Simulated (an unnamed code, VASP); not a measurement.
# Zr2Ti (Zr2Ti in the C11b ordering) in two plane-wave programs

Wanted: the spread between two codes on one cell, functional and k mesh. The cell is generated by rule, not measured, and may not be a known phase. The two relaxations start from unlike cells of this crystal (the structure described is the unnamed code's start), so only their ends are compared.

Program: the unnamed code. Level of theory: plane waves, with VASP 6.6.1 beside it; PBE. Results are calculated unless marked as measured.

The structure was built from a prototype and need not be the compound's stable phase.

## Step 1: Starting point

The structure is tetragonal, space group I4/mmm (No. 139). Conventional cell: a = 3.505 Å, b = 3.505 Å, c = 10.255 Å, α = 90.00°, β = 90.00°, γ = 90.00°. Nearest to Ti lie 8 Zr at 2.96 Å. Nearest to Zr lie 4 Ti at 2.96 Å and 5 Zr at 3.11 to 3.25 Å. Farther neighbours are not listed.

## Step 2: unnamed code: relaxation of cell and atoms, PBE

The unnamed code runs on its default PAW (the set named soft_2) files.

The relaxed volume is the usual yardstick between codes: in a stiff, nearly cubic crystal its relative difference is about their pressure difference at one cell divided by the bulk modulus.

input.yaml

```yaml
crystal:
  lattice:
    - [3.5054160263, 0.0, -1.6707e-06]
    - [0.0, 3.5054160263, -1.6707e-06]
    - [1.7527104571, 1.7527104571, 5.1277291314]
  atoms:
    - { symbol: Ti, position: [0.0, 0.0, 0.0] }
    - { symbol: Zr, position: [0.6582106523, 0.6582106523, 0.6835786953] }
    - { symbol: Zr, position: [0.3417893477, 0.3417893477, 0.3164213047] }
kpoints:
  mp_grid: { grid: [10, 10, 10] }
hamiltonian:
  xc: pbe
scf:
  occupations: { method: gaussian, width: 0.1 }
output:
  forces: true
  stress: true
  eigenvalues: true
  write_density: true
  write_potential: true
  elf: true
  volumetric_format: npy
relax:
  adjacent_minimum: "off"
  f_tol: 0.005
  max_steps: 80
  cell: { stress_tol: 0.05 }
```

Run with:

```bash
$ dft run input.yaml --threads 4 --pin off --max-ram 8192MiB --backend cpu --events-out ev --progress --plain --runs-dir out
```

Numbers of over 12 decimals in the logs are rounded to 6 here.

What it wrote:

```text
Engine: dft, aarch64-unknown-linux-gnu
Pseudopotentials: kind: paw
Pseudopotential: Ti, paw, valence charge 12, recommended cutoff 420 eV (normal), Ti.paw
Pseudopotential: Zr, paw, valence charge 12, recommended cutoff 420 eV (normal), Zr.paw
Functional definition: PBE
  parameter kappa = 0.804
  parameter beta = 0.066725
  exchange = pbe_x(kappa = kappa, mu = beta*pi^2/3)
  correlation = pbe_c(beta = beta)
Crystal: 3 atoms, lattice volume = 63.009 Å³
Basis set: ecut = 420 eV, 1217 PW (Γ), exchange–correlation on 48×48×80 points (8 copies of the dense FFT grid, shifted against one another)
Bands: 22, of which v1, the nominal top of the filled ones, is band 18 counted from 1 (17 counted from 0)
Symmetry: 16 space group operations
Space group: I4/mmm (ITA 139), of the structure as read, at distance tolerance 4.0e-5 Å
k-points: 102 of 1000
Non-local potential: Ti, projectors of the file, l = 0: 3, l = 1: 2, l = 2: 3, l = 3: 1
Non-local potential: Zr, projectors of the file, l = 0: 3, l = 1: 2, l = 2: 2, l = 3: 2
PAW form: soft (Blöchl's): semilocal exchange-correlation on the pseudo side does not see the compensation charge
PAW one-centre angular grid: Ti, 590 points (default); XC on 64 Gauss nodes
PAW one-centre angular grid: Zr, 590 points (default); XC on 64 Gauss nodes
Initial density: superposition of atomic densities (neutral atoms: chi_scale 0, normalization atom), corrected by the library's trained network
Initial wavefunctions: pseudopotential atomic-orbital guess
Functional: x = pbe(κ = 0.804, μ = 0.219515), c = pbe(β = 0.066725)
SCF iter   1: F=—  HF=-10867.064266 eV  |F-HF|=—  |Δ(HF+E_count)|=         —  Δρ=4.35e-3  dr2=2.61e-2  ethr=1.77e-3  ⟨swp⟩=4.0  Hψ=8069  notcnv=0
preconditioner: auto → Kerker (q_TF=auto, 2.485 Å⁻¹)  [metal: Δε(μ)=0.006 eV  Ē_g=2.472 eV  σ=0.100 eV  W_gap=0.04  n_scr=12 (ndim 8)  ℏωp=16.2 eV  f_vac=0.000  D(μ)=4.83/eV (n_scr^D=54)]
SCF iter   2: F=—  HF=-10867.062143 eV  |F-HF|=—  |Δ(HF+E_count)|=   2.12e-3  Δρ=1.94e-3  dr2=4.07e-3  ethr=7.26e-5  ⟨swp⟩=1.0  Hψ=3060  notcnv=0
SCF iter   3: F=—  HF=-10867.061788 eV  |F-HF|=—  |Δ(HF+E_count)|=   3.55e-4  Δρ=4.87e-4  dr2=1.39e-4  ethr=1.13e-5  ⟨swp⟩=2.4  Hψ=2945  notcnv=0
SCF iter   4: F=—  HF=-10867.061785 eV  |F-HF|=—  |Δ(HF+E_count)|=   3.32e-6  Δρ=8.04e-5  dr2=3.76e-6  ethr=3.87e-7  ⟨swp⟩=2.2  Hψ=3000  notcnv=0
SCF iter   5: F=—  HF=-10867.061742 eV  |F-HF|=—  |Δ(HF+E_count)|=   4.32e-5  Δρ=1.40e-5  dr2=1.22e-7  ethr=1.05e-8  ⟨swp⟩=2.1  Hψ=3659  notcnv=0
SCF iter   6: F=-10867.061742 eV  HF=-10867.061742 eV  |F-HF|=5.78e-10  |Δ(HF+E_count)|=   1.58e-8  Δρ=2.63e-6  dr2=2.49e-9  ethr=2.78e-10  ⟨swp⟩=7.6  Hψ=12844  notcnv=0
SCF 1 converged in 6 iterations: F = -10867.061742 eV  dr2 = 2.49e-9
  greatest PAW one-centre occupation: 0.999 electrons in one spin orbital (limit 2), on the Ti atom at site 0 (counted from 0), in its partial waves of l = 0
relax step   1: F+E_penalty+E_count = -10867.06174187 eV  Δ(F+E_penalty+E_count) = +0.000e0 eV  max|allowed force component| = 5.151e-3 eV/Å  Δτ_max = 0.0000 Å  P = -0.069 GPa  Ω = 63.009 Å³  (6 SCF iters, dr2 threshold 1.00e-7 eV, accepted)
[...]
relax step  16: F+E_penalty+E_count = -10867.14219364 eV  Δ(F+E_penalty+E_count) = -8.778e-4 eV  max|allowed force component| = 8.973e-3 eV/Å  Δτ_max = 0.0084 Å  P = -0.054 GPa  Ω = 63.855 Å³  energy of the carried Pulay correction = -3.955e-5 eV  (6 SCF iters, dr2 threshold 3.00e-7 eV, accepted)
[...]
relax step  17: F+E_penalty+E_count = -10867.14226677 eV  Δ(F+E_penalty+E_count) = -7.312e-5 eV  max|allowed force component| = 2.606e-3 eV/Å  Δτ_max = 0.0019 Å  P = +0.012 GPa  Ω = 63.812 Å³  energy of the carried Pulay correction = -3.427e-5 eV  (6 SCF iters, dr2 threshold 1.49e-8 eV, accepted)
[...]
relax step  18: F+E_penalty+E_count = -10867.14239972 eV  Δ(F+E_penalty+E_count) = -1.330e-4 eV  max|allowed force component| = 2.656e-3 eV/Å  Δτ_max = 0.0000 Å  P = +0.016 GPa  Ω = 63.812 Å³  stress off target by 3.19e-2 GPa  SCF on the basis re-selected at this cell (its energy is not comparable with the rows above)  (6 SCF iters)
basis re-selected at this cell: Δ(F+E_penalty+E_count) = -1.330e-4 eV, ΔP = +0.004 GPa vs the last step (what re-selecting the basis moved, of the pressure what is left beyond the Pulay correction that the steps carried, after the strain that the cell walked since its last selection, with what the two solves' SCF thresholds leave and, on support functions, any second-order correction that the steps lacked; it is no measure of the basis error at this ecutwfc). The dense FFT grid was sized anew with the basis: this SCF ran on 24×24×48 points, the steps before it on 24×24×45, so part of this shift can come from that change (see relax.cell in the input reference). [rest of the remark cut]
SCF converged after 6 iterations
Free energy (F): -10867.142400 eV
Harris-Foulkes:  -10867.142400 eV  (|F-HF|=3.64e-12)
Internal energy: -10867.116507 eV  (E = F + TS)
E sigma→0 (E₀):  -10867.129453 eV
Entropy (-TS):   -0.025893 eV (-8.631 meV/atom)
Fermi energy:    13.720506 eV
--- Per-component energies (eV) ---
  E_band       = -348.466968
  E_kinetic    = 938.012881
  E_local      = -2113.982340  (includes V_loc(G=0)·N_el)
  E_nonlocal   = 169.602569
  E_hartree    = 746.548869
  E_xc         = -420.363684
  E_vxc        = -503.253964  (∫ρ·V_xc dr)
  E_paw        = -6955.852300  (= ΣΔE_a)
  E_vpaw       = -331.944034  (= ΣTr[D̂ρ^β])
  E_aug_tail   = 0.000167  (compensation charges beyond the density's cutoff)
  E_ewald      = -3231.082669
  E_smearing   = -0.025893  (= −TS)
  E_closure    = 0.000000  (closes the sum)
  Σ components = -10867.142400   (vs F -10867.142400, Δ=0.00e0)
--- Forces (eV/Å), atoms counted from 1 ---
  atom   1  Ti    -0.00000000     0.00000000     0.00000000
  atom   2  Zr     0.00000000     0.00000000     0.00265565
  atom   3  Zr    -0.00000000    -0.00000000    -0.00265565
  max |Σ_I F_I| component: 4.34e-19 eV/Å
--- Stress (GPa, compression-positive) ---
        0.008670       0.000000       0.000000
        0.000000       0.008670       0.000000
        0.000000       0.000000       0.031941
  P = ⅓ Tr σ = 0.0164 GPa (0.164 kbar)
--- Band table (eV; the first three rows and the last of 102) ---
  k-point 0: bands = [... 14 lower, 11.1845, 12.2288, 12.2606, 14.4894, 14.5846, 14.5846, 14.6681, 15.6509]
  k-point 1: bands = [... 14 lower, 11.1506, 12.0479, 12.4761, 14.5169, 14.6043, 14.6043, 14.6233, 15.7848]
  k-point 2: bands = [... 14 lower, 11.0757, 11.8915, 12.7340, 14.4953, 14.6303, 14.6612, 14.6612, 15.9841]
  k-point 101: bands = [... 14 lower, 11.8634, 11.9854, 12.1893, 13.1290, 13.4876, 15.5004, 15.8875, 16.0097]
--- Relaxed structure (16 steps of the walk, 14 accepted, 2 SCFs on fresh bases) ---
  F+E_penalty+E_count = -10867.14239972 eV   max|allowed force component| = 2.656e-3 eV/Å   (the final SCF, on the basis selected at the relaxed cell)
  cell:  # Å, volume = 63.8116 Å³
    - [3.109797, -3.5318647975943767e-13, -1.4821597986094923e-6]
    - [-3.5318647974541927e-13, 3.109797, -1.482159798580082e-6]
    - [1.554902, 1.554902, 6.598356]
  atoms:
    - { symbol: Ti, position: [2.5372706142638975e-19, 2.5372693360813314e-19, -5.074535529241941e-19] }
    - { symbol: Zr, position: [0.658440, 0.658440, 0.683119] }
    - { symbol: Zr, position: [0.341560, 0.341560, 0.316881] }
```

Elapsed: 36 s, on 4 threads of Arm Neoverse V2, shared host; peak memory 0.48 GiB.

## Step 3: VASP: relaxation of cell and atoms, PBE

Its own start cell and the same functional, mesh and smearing now go to VASP, with its own data sets.

Lines of VASP's logs that name or quote its potential files are left out.

INCAR

```
SYSTEM = Zr2Ti
PREC = Accurate
ENCUT = 500
EDIFF = 1E-07
NELM = 120
ISMEAR = 0
SIGMA = 0.1
LREAL = .FALSE.
ALGO = Normal
GGA = PE
NBANDS = 24
LASPH = .TRUE.
LORBIT = 11
LWAVE = .FALSE.
LCHARG = .FALSE.
ISIF = 3
IBRION = 2
NSW = 80
EDIFFG = -0.005
GGA_COMPAT = .FALSE.
NELMIN = 4
KPAR = 2
```

POSCAR

```
Zr2Ti
1.0
    3.1296427056      0.0000000000     -0.0000019500
    0.0000000000      3.1296427056     -0.0000019500
    1.5648239918      1.5648239918      6.5013399439
Ti Zr
1 2
Direct
    0.0000000000      0.0000000000      0.0000000000
    0.6588551719      0.6588551719      0.6822896561
    0.3411448281      0.3411448281      0.3177103439
```

KPOINTS

```
Automatic mesh
0
Gamma
10 10 10
0 0 0
```

Potentials, in the order of the species: Ti_sv and Zr_sv (PBE family, release 64).

Run with:

```bash
$ mpirun -np 2 vasp_std
```

What it wrote:

```text
[banner, memory and clock lines left out]
running    2 mpi-ranks, on    1 nodes
 distrk:  each k-point on    1 cores,    2 groups
 distr:  one band on    1 cores,    1 groups

 POSCAR found type information on POSCAR TiZr
 POSCAR found :  2 types and       3 ions
 LDA part: xc-table for (Slater+PW92), standard interpolation
 POSCAR, INCAR and KPOINTS ok, starting setup
 FFT: planning ... GRIDC
 FFT: planning ... GRID_SOFT
 FFT: planning ... GRID
 WAVECAR not read
 entering main loop
       N       E                     dE             d eps       ncg     rms          rms(c)
DAV:   1     0.422625446988E+03    0.42263E+03   -0.18287E+04  4896   0.156E+03
DAV:   2     0.982638937615E+01   -0.41280E+03   -0.40525E+03  5504   0.476E+02
DAV:   3    -0.247180923643E+02   -0.34544E+02   -0.33833E+02  9080   0.118E+02
DAV:   4    -0.265946714555E+02   -0.18766E+01   -0.18691E+01  6640   0.252E+01
DAV:   5    -0.266805921463E+02   -0.85921E-01   -0.85898E-01  7680   0.469E+00    0.179E+01
DAV:   6    -0.265789154586E+02    0.10168E+00   -0.24377E+01  7056   0.264E+01    0.123E+01
DAV:   7    -0.253032430868E+02    0.12757E+01   -0.32797E+01  7168   0.226E+01    0.718E+00
DAV:   8    -0.247325060002E+02    0.57074E+00   -0.20243E+00  6560   0.807E+00    0.229E+00
DAV:   9    -0.246695484363E+02    0.62958E-01   -0.50830E-01  8032   0.332E+00    0.107E+00
DAV:  10    -0.247053245336E+02   -0.35776E-01   -0.22029E-01  7264   0.254E+00    0.134E+00
DAV:  11    -0.246767426225E+02    0.28582E-01   -0.15571E-01  6896   0.187E+00    0.200E-01
DAV:  12    -0.246768677489E+02   -0.12513E-03   -0.29581E-03  7440   0.251E-01    0.112E-01
DAV:  13    -0.246769498594E+02   -0.82110E-04   -0.20539E-04  5968   0.109E-01    0.409E-02
DAV:  14    -0.246769638031E+02   -0.13944E-04   -0.18392E-04  6920   0.852E-02    0.364E-02
DAV:  15    -0.246769530145E+02    0.10789E-04   -0.54232E-05  7288   0.407E-02    0.120E-02
DAV:  16    -0.246769529023E+02    0.11221E-06   -0.22910E-06  6888   0.102E-02    0.525E-03
DAV:  17    -0.246769529185E+02   -0.16218E-07   -0.48441E-07  6624   0.451E-03
   1 F= -.24676953E+02 E0= -.24663655E+02  d E =-.246770E+02
[... from here on, the cycles between the ionic steps are left out ...]
   2 F= -.24677435E+02 E0= -.24664229E+02  d E =-.481862E-03
   3 F= -.24677465E+02 E0= -.24664285E+02  d E =-.512010E-03
   4 F= -.24677828E+02 E0= -.24664747E+02  d E =-.363249E-03
   5 F= -.24678443E+02 E0= -.24665587E+02  d E =-.978450E-03
   6 F= -.24678485E+02 E0= -.24665667E+02  d E =-.101996E-02
   7 F= -.24678539E+02 E0= -.24665687E+02  d E =-.540521E-04
   8 F= -.24678626E+02 E0= -.24665671E+02  d E =-.140809E-03
   9 F= -.24678630E+02 E0= -.24665646E+02  d E =-.145285E-03
  10 F= -.24678631E+02 E0= -.24665610E+02  d E =-.670935E-06
 trial-energy change:   -0.000001  1 .order    0.000003   -0.000030    0.000037
 step:   0.8467(harm=  0.7023)  dis= 0.00032  next Energy=   -24.678639 (dE=-0.877E-05)
 bond charge predicted
       N       E                     dE             d eps       ncg     rms          rms(c)
DAV:   1    -0.246787919372E+02   -0.16110E-03   -0.53815E-03  5720   0.721E-01    0.114E-01
DAV:   2    -0.246787727679E+02    0.19169E-04   -0.17607E-03  7128   0.277E-01    0.789E-02
DAV:   3    -0.246786624918E+02    0.11028E-03   -0.12381E-03  7488   0.155E-01    0.438E-02
DAV:   4    -0.246786314326E+02    0.31059E-04   -0.16208E-04  7560   0.802E-02    0.169E-02
DAV:   5    -0.246786353919E+02   -0.39592E-05   -0.14559E-05  7056   0.168E-02    0.880E-03
DAV:   6    -0.246786383353E+02   -0.29434E-05   -0.18934E-06  7152   0.573E-03    0.433E-03
DAV:   7    -0.246786404200E+02   -0.20848E-05   -0.20953E-06  7256   0.619E-03    0.139E-03
DAV:   8    -0.246786406765E+02   -0.25646E-06   -0.10417E-07  3296   0.218E-03    0.241E-04
DAV:   9    -0.246786407845E+02   -0.10800E-06   -0.27340E-08  2608   0.122E-03    0.766E-05
DAV:  10    -0.246786407861E+02   -0.16325E-08   -0.12279E-08  2496   0.795E-04
  11 F= -.24678641E+02 E0= -.24665637E+02  d E =-.106158E-04
 curvature:  -0.46 expect dE=-0.199E-05 dE for cont linesearch -0.345E-06
 trial: gam= 0.00000 g(F)=  0.356E-07 g(S)=  0.426E-05 ort =-0.440E-05 (trialstep = 0.142E+01)
 search vector abs. value=  0.430E-05
 reached required accuracy - stopping structural energy minimisation
```

Hardware: 2 MPI ranks of AMD EPYC 9R45 (Zen 5), shared host.

Parts of OUTCAR (step 3):

```text
ion  position               nearest neighbor table
   1  0.000  0.000  0.000-   2 3.03   3 3.03   2 3.03   2 3.03   3 3.03   3 3.03   2 3.03   3 3.03

  LATTYP: Found a body centered tetragonal cell.
 ALAT       =     3.1296427056
 C/A-ratio  =     4.1546863367

 Subroutine GETGRP returns: Found 16 space group operations
 (whereof 16 operations were pure point group operations)

The static configuration has the point symmetry D_4h.

 Found    102 irreducible k-points:

   k-points           NKPTS =    102   k-points in BZ     NKDIM =    102   number of bands    NBANDS=     24

   dimension x,y,z NGX =    24 NGY =   24 NGZ =   50
   dimension x,y,z NGXF=    48 NGYF=   48 NGZF=  100

   ENCUT  =  500.0 eV  36.75 Ry    6.06 a.u.   5.71  5.71 12.52*2*pi/ulx,y,z

   NELECT =      36.0000    total number of electrons

 k-points in reciprocal lattice and weights: Automatic mesh
   0.00000000  0.00000000  0.00000000       0.001
   0.10000000  0.00000000 -0.00000000       0.008
   0.20000000  0.00000000 -0.00000000       0.008
   0.30000000  0.00000000  0.00000000       0.008
   0.40000000  0.00000000  0.00000000       0.008
   0.50000000  0.00000000 -0.00000000       0.004
   0.10000000  0.10000000 -0.00000000       0.008
   0.20000000  0.10000000  0.00000000       0.016
   0.30000000  0.10000000  0.00000000       0.016
[...]
-0.10000000 -0.10000000  0.40000000       0.004
  -0.00000000 -0.00000000  0.50000000       0.001

 average (electrostatic) potential at core
       1 -72.2050       2 -74.6257       3 -74.6257

 E-fermi :   8.6909

 k-point     1 :       0.0000    0.0000    0.0000
  band No.  band energies     occupation
    ...
     13       3.0197      2.00000
     14       5.7084      2.00000
     15       6.1508      2.00000
     16       7.2053      2.00000
     17       7.2287      2.00000
     18       9.4451      0.00000
     19       9.5544      0.00000
     20       9.5544      0.00000
     21       9.6384      0.00000
     22      10.6334      0.00000
    ...

 k-point     2 :       0.1000    0.0000   -0.0000
  band No.  band energies     occupation
    ...
     13       3.2463      2.00000
     14       5.8795      2.00000
     15       6.2838      2.00000
     16       7.2370      2.00000
     17       7.4404      2.00000
     18       9.1863      0.00000
     19       9.4084      0.00000
     20       9.6200      0.00000
     21       9.7388      0.00000
     22      10.1450      0.00000
    ...

 k-point     3 :       0.2000    0.0000   -0.0000
  band No.  band energies     occupation
    ...
     13       3.8769      2.00000
     14       6.1771      2.00000
     15       6.5785      2.00000
     16       7.4905      2.00000
     17       7.9031      2.00000
     18       8.8416      0.03303
     19       9.0308      0.00000
     20       9.5664      0.00000
     21       9.7633      0.00000
     22       9.9202      0.00000
    ...

  Total       -0.0115143     -0.0115143     -0.0000114      0.0000000      0.0000000      0.0000000
  in kB       -0.2890950     -0.2890950     -0.0002859      0.0000000      0.0000002      0.0000002
  external PRESSURE =      -0.1928253 kB  Pullay stress =       0.0000000 kB

  energy-cutoff  :      500.00
  volume of cell :       63.81
      direct lattice vectors                 reciprocal lattice vectors
     3.109635928 -0.000000000 -0.000001948     0.321581007 -0.000000047 -0.075767356
    -0.000000000  3.109635928 -0.000001948    -0.000000047  0.321581007 -0.075767356
     1.554820652  1.554820652  6.599157539     0.000000095  0.000000095  0.151534450

 POSITION                                       TOTAL-FORCE (eV/Angst)
 -----------------------------------------------------------------------------------
      0.00000      0.00000     -0.00000         0.000000     -0.000000      0.000000
      3.10964      3.10964      4.51003        -0.000000     -0.000000     -0.000608
      1.55482      1.55482      2.08913         0.000000      0.000000      0.000608
 -----------------------------------------------------------------------------------
    total drift:                                0.000000      0.000000      0.000000

  FREE ENERGIE OF THE ION-ELECTRON SYSTEM (eV)
  ---------------------------------------------------
  free  energy   TOTEN  =       -24.6786407861 eV

  energy  without entropy=      -24.6526332943  energy(sigma->0) =      -24.66563704

 reached required accuracy - stopping structural energy minimisation

 total charge
# of ion       s       p       d       tot
------------------------------------------
    1        2.240   6.109   1.843  10.192
    2        2.232   5.955   1.682   9.869
    3        2.232   5.955   1.682   9.869
--------------------------------------------------
tot          6.704  18.019   5.207  29.929

[... 3 further parts left out ...]
```

CONTCAR:

```
Zr2Ti
   1.00000000000000
     3.1096359279788173   -0.0000000000000119   -0.0000019477363513
    -0.0000000000000119    3.1096359279788173   -0.0000019477363513
     1.5548206518061667    1.5548206518061667    6.5991575390853585
  Ti              Zr
     1     2
Direct
     0.0000000000000000    0.0000000000000000    0.0000000000000000
     0.6582874932840250    0.6582874932840250    0.6834250133313198
     0.3417125067159750    0.3417125067159750    0.3165749866686803
```

The run keeps the 16 symmetry operations of its start, so it cannot find a distortion of lower symmetry.

## Step 4: Side by side

Known differences besides the potentials themselves: the cutoff is 420 eV in the unnamed code and 500 eV in VASP; the unnamed code adds a Pulay correction to the stress that steers its cell, VASP none. Total energies have different zeros and are not compared.

Compared:

```csv
quantity,unnamed code,VASP,difference
volume (Å³),63.81,63.81,+0.00 %
"edge a after relaxation, in the typed setting (Å)",3.110,3.110,+0.01 %
"edge c after relaxation, in the typed setting (Å)",6.955,6.956,-0.01 %
```

## Step 5: Results

```json
{
  "difference in edge c after relaxation, in the typed setting (relaxation of cell and atoms, PBE)": "-0.010 %"
}
```

In words: The difference in edge c after relaxation, in the typed setting is -0.010 % (relaxation of cell and atoms, PBE), within the 1.2 % picked in this series as the mark of a large difference, as far as the stopping tolerances let one tell. How closely two codes agree says nothing of how well the functional describes the real material.

[Lines on the potential files, build, host, timing and source positions are cut from VASP's logs without a mark.]

[Logs are printed without paths, hosts, clocks, repeated set-up lines and the standing remarks that a program may print on its own settings, such as how far it seeks lower states.]

[Hosts, paths, dates, database ids (printed as entryN), source tags and the programs' standing remarks are cut or masked in the printed files.]

[VASP runs that did not converge can be left out without a line of their own.]
